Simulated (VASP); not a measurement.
These are PBEsol GGA, VASP's PBE PAW potentials (set 64) (plane waves; VASP 6.6.1) values and carry that method's errors.

A VASP calculation is set up with these files.

POSCAR:
```
Rb
1
   -2.1097511956     2.1097511956     2.1097511956
    2.1097511956    -2.1097511956     2.1097511956
    2.1097511956     2.1097511956    -2.1097511956
Rb
1
Direct
  0.0000000000   0.0000000000   0.0000000000
```

### KPOINTS
```
Automatic mesh
0
Gamma
12 12 12
0 0 0
```

### INCAR
```
LCHARG = .FALSE.
PREC = Accurate
EDIFFG = -0.02
NELM = 100
ALGO = Normal
LREAL = .FALSE.   ! projection in real space or not
SYSTEM = Rb
NSW = 40   ! most ionic steps
IBRION = 2   ! conjugate gradients
LWAVE = .FALSE.
ENCUT = 500   ! plane-wave cut-off (eV)
PSTRESS = 200   ! kbar
SIGMA = 0.1   ! width (eV)
LASPH = .TRUE.   ! aspherical one-centre terms
LMAXMIX = 4
GGA = PS   ! PBEsol
ISIF = 3   ! ions, shape and volume
EDIFF = 1E-6
ISMEAR = 1
```

POTCAR, in this order: Rb_sv (PBE.64 set). Program: vasp_std.

What VASP printed:

File OSZICAR:
```
       N       E                     dE             d eps       ncg     rms          rms(c)
DAV:   1     0.343240648923E+02    0.34324E+02   -0.41922E+03  1152   0.917E+02
DAV:   2     0.755271754070E+00   -0.33569E+02   -0.32894E+02  1416   0.142E+02
DAV:   3    -0.192500019935E+00   -0.94777E+00   -0.93567E+00  1672   0.270E+01
DAV:   4    -0.203926526614E+00   -0.11427E-01   -0.11430E-01  1688   0.221E+00
DAV:   5    -0.204002195333E+00   -0.75669E-04   -0.75666E-04  1736   0.137E-01    0.323E+00
DAV:   6    -0.186938525814E+00    0.17064E-01   -0.28868E-02  1368   0.119E+00    0.207E+00
DAV:   7    -0.184772248060E+00    0.21663E-02   -0.36814E-02  1608   0.137E+00    0.407E-01
DAV:   8    -0.184707154352E+00    0.65094E-04   -0.29535E-03  1424   0.504E-01    0.326E-02
DAV:   9    -0.184696642925E+00    0.10511E-04   -0.80262E-05  1624   0.726E-02    0.228E-02
DAV:  10    -0.184696782920E+00   -0.13999E-06   -0.58053E-06  1632   0.196E-02
   1 F= 0.45042265E+01 E0= 0.45044935E+01  d E =0.450423E+01
       N       E                     dE             d eps       ncg     rms          rms(c)
DAV:   1    -0.772457868698E+01   -0.75399E+01   -0.19907E+02  1248   0.115E+02    0.143E+01
DAV:   2    -0.333748187433E+00    0.73908E+01   -0.12626E+01  1168   0.253E+01    0.623E+00
DAV:   3     0.941289419160E+00    0.12750E+01   -0.84947E+00  1672   0.183E+01    0.807E-01
DAV:   4     0.893591981264E+00   -0.47697E-01   -0.61911E-02  1368   0.261E+00    0.440E-01
DAV:   5     0.853922828140E+00   -0.39669E-01   -0.43918E-02  1392   0.175E+00    0.386E-01
DAV:   6     0.851005703770E+00   -0.29171E-02   -0.13426E-02  1744   0.114E+00    0.787E-02
DAV:   7     0.850164274242E+00   -0.84143E-03   -0.23971E-03  1544   0.355E-01    0.348E-02
DAV:   8     0.850174297067E+00    0.10023E-04   -0.23128E-05  1304   0.564E-02    0.538E-03
DAV:   9     0.850174423383E+00    0.12632E-06   -0.16920E-06  1528   0.753E-03
   2 F= 0.41159559E+01 E0= 0.41161055E+01  d E =-.388271E+00
       N       E                     dE             d eps       ncg     rms          rms(c)
DAV:   1     0.803976385190E+00   -0.46198E-01   -0.17882E-01  1256   0.323E+00    0.415E-01
DAV:   2     0.810164846975E+00    0.61885E-02   -0.14275E-02  1184   0.104E+00    0.196E-01
DAV:   3     0.811617787066E+00    0.14529E-02   -0.84878E-03  1672   0.599E-01    0.446E-02
DAV:   4     0.811590206427E+00   -0.27581E-04   -0.93265E-05  1200   0.982E-02    0.287E-02
DAV:   5     0.811557384358E+00   -0.32822E-04   -0.13546E-04  1640   0.121E-01    0.139E-02
DAV:   6     0.811561311828E+00    0.39275E-05   -0.94007E-07   904   0.122E-02    0.947E-03
DAV:   7     0.811547810521E+00   -0.13501E-04   -0.13821E-05  1696   0.398E-02    0.150E-04
DAV:   8     0.811547799818E+00   -0.10704E-07   -0.29384E-08   608   0.173E-03
   3 F= 0.41156965E+01 E0= 0.41157982E+01  d E =-.388530E+00
       N       E                     dE             d eps       ncg     rms          rms(c)
DAV:   1     0.811722789168E+00    0.17498E-03   -0.37783E-06  1176   0.148E-02    0.191E-03
DAV:   2     0.811722962904E+00    0.17374E-06   -0.29804E-07   592   0.500E-03
   4 F= 0.41156950E+01 E0= 0.41157965E+01  d E =-.152843E-05
       N       E                     dE             d eps       ncg     rms          rms(c)
DAV:   1     0.812247092213E+00    0.52430E-03   -0.29290E-05  1248   0.416E-02    0.562E-03
DAV:   2     0.812248352553E+00    0.12603E-05   -0.24935E-06   992   0.138E-02    0.263E-03
DAV:   3     0.812248635321E+00    0.28277E-06   -0.14405E-06   680   0.851E-03
   5 F= 0.41156906E+01 E0= 0.41157918E+01  d E =-.589275E-05
       N       E                     dE             d eps       ncg     rms          rms(c)
DAV:   1     0.812252344532E+00    0.39920E-05   -0.16857E-07   576   0.309E-03    0.246E-04
DAV:   2     0.812252306560E+00   -0.37972E-07   -0.61295E-08   576   0.145E-03
   6 F= 0.41156904E+01 E0= 0.41157916E+01  d E =-.158012E-06
       N       E                     dE             d eps       ncg     rms          rms(c)
DAV:   1     0.812263699694E+00    0.11355E-04   -0.36874E-08   576   0.162E-03    0.313E-04
DAV:   2     0.812263672102E+00   -0.27591E-07   -0.11092E-08   576   0.797E-04
   7 F= 0.41156903E+01 E0= 0.41157915E+01  d E =-.280205E-06
       N       E                     dE             d eps       ncg     rms          rms(c)
DAV:   1     0.812286425097E+00    0.22725E-04   -0.59515E-08   576   0.215E-03    0.251E-04
DAV:   2     0.812286421454E+00   -0.36430E-08   -0.43450E-09   576   0.557E-04
   8 F= 0.41156901E+01 E0= 0.41157913E+01  d E =-.506245E-06
       N       E                     dE             d eps       ncg     rms          rms(c)
DAV:   1     0.812331970849E+00    0.45546E-04   -0.19131E-07   576   0.356E-03    0.430E-04
DAV:   2     0.812331980855E+00    0.10005E-07   -0.18164E-08   576   0.112E-03
   9 F= 0.41156897E+01 E0= 0.41157909E+01  d E =-.897308E-06
       N       E                     dE             d eps       ncg     rms          rms(c)
DAV:   1     0.812423084528E+00    0.91114E-04   -0.74110E-07   576   0.693E-03    0.861E-04
DAV:   2     0.812423119376E+00    0.34848E-07   -0.82885E-08   576   0.240E-03
  10 F= 0.41156889E+01 E0= 0.41157900E+01  d E =-.165844E-05
       N       E                     dE             d eps       ncg     rms          rms(c)
DAV:   1     0.812605255668E+00    0.18217E-03   -0.32655E-06  1104   0.139E-02    0.192E-03
DAV:   2     0.812605422531E+00    0.16686E-06   -0.29302E-07   576   0.484E-03
  11 F= 0.41156874E+01 E0= 0.41157884E+01  d E =-.314947E-05
       N       E                     dE             d eps       ncg     rms          rms(c)
DAV:   1     0.812969441567E+00    0.36419E-03   -0.13049E-05  1256   0.280E-02    0.382E-03
DAV:   2     0.812970046917E+00    0.60535E-06   -0.11191E-06   584   0.923E-03
  12 F= 0.41156845E+01 E0= 0.41157853E+01  d E =-.609300E-05
       N       E                     dE             d eps       ncg     rms          rms(c)
DAV:   1     0.813697075481E+00    0.72763E-03   -0.52244E-05  1208   0.560E-02    0.766E-03
DAV:   2     0.813699366098E+00    0.22906E-05   -0.46885E-06  1168   0.187E-02    0.354E-03
DAV:   3     0.813699858229E+00    0.49213E-06   -0.26009E-06   744   0.111E-02
  13 F= 0.41156793E+01 E0= 0.41157796E+01  d E =-.113357E-04
       N       E                     dE             d eps       ncg     rms          rms(c)
DAV:   1     0.815149064610E+00    0.14497E-02   -0.25778E-04  1224   0.124E-01    0.154E-02
DAV:   2     0.815158090621E+00    0.90260E-05   -0.19880E-05  1160   0.382E-02    0.737E-03
DAV:   3     0.815160131301E+00    0.20407E-05   -0.12404E-05  1648   0.227E-02    0.185E-03
DAV:   4     0.815159944041E+00   -0.18726E-06   -0.13396E-07   576   0.377E-03
  14 F= 0.41156696E+01 E0= 0.41157693E+01  d E =-.210307E-04
```

OUTCAR:
```
------------------------ aborting loop because EDIFF is reached ----------------------------------------
  FORCE on cell =-STRESS in cart. coord.  units (eV):
  Direction    XX          YY          ZZ          XY          YZ          ZX
  --------------------------------------------------------------------------------------
  Total        3.2811718      3.2811718      3.2811718      0.0000000     -0.0000000      0.0000000
  in kB      198.8281919    198.8281919    198.8281919      0.0000000     -0.0000000      0.0000000
  external PRESSURE =      -1.1718081 kB  Pullay stress =     200.0000000 kB
  volume of cell :       26.44
      direct lattice vectors                 reciprocal lattice vectors
    -1.876724538  1.876724538  1.876724538     0.000000000  0.266421624  0.266421624
     1.876724538 -1.876724538  1.876724538     0.266421624  0.000000000  0.266421624
     1.876724538  1.876724538 -1.876724538     0.266421624  0.266421624  0.000000000
 POSITION                                       TOTAL-FORCE (eV/Angst)
 -----------------------------------------------------------------------------------
     -1.87672      1.87672      1.87672         0.000000     -0.000000     -0.000000
 -----------------------------------------------------------------------------------
    total drift:                               -0.000000     -0.000000      0.000000
  FREE ENERGIE OF THE ION-ELECTRON SYSTEM (eV)
  ---------------------------------------------------
  free  energy   TOTEN  =         0.8151599440 eV

  energy  without entropy=        0.8154590832  energy(sigma->0) =        0.81525966
  enthalpy is  TOTEN    =         4.1156695575 eV   P V=        3.3005096135

 reached required accuracy - stopping structural energy minimisation
```
(Selected blocks of OUTCAR.)

File CONTCAR:
```
Rb
   1.00000000000000
    -1.8767245384153515    1.8767245384153515    1.8767245384153515
     1.8767245384153515   -1.8767245384153515    1.8767245384153515
     1.8767245384153515    1.8767245384153515   -1.8767245384153515
  Rb
     1
Direct
     1.0000000000000000    0.0000000000000000    0.0000000000000000
```

Energy and stress use the plane-wave basis of the starting cell.

The crystal is Rb in the bcc structure. Real rubidium leaves bcc for other phases well below 20 GPa, so the compressed cell is hypothetical. This run relaxes it under an external pressure of 20 GPa. Symmetry was kept, so distortions that lower it aren't found.
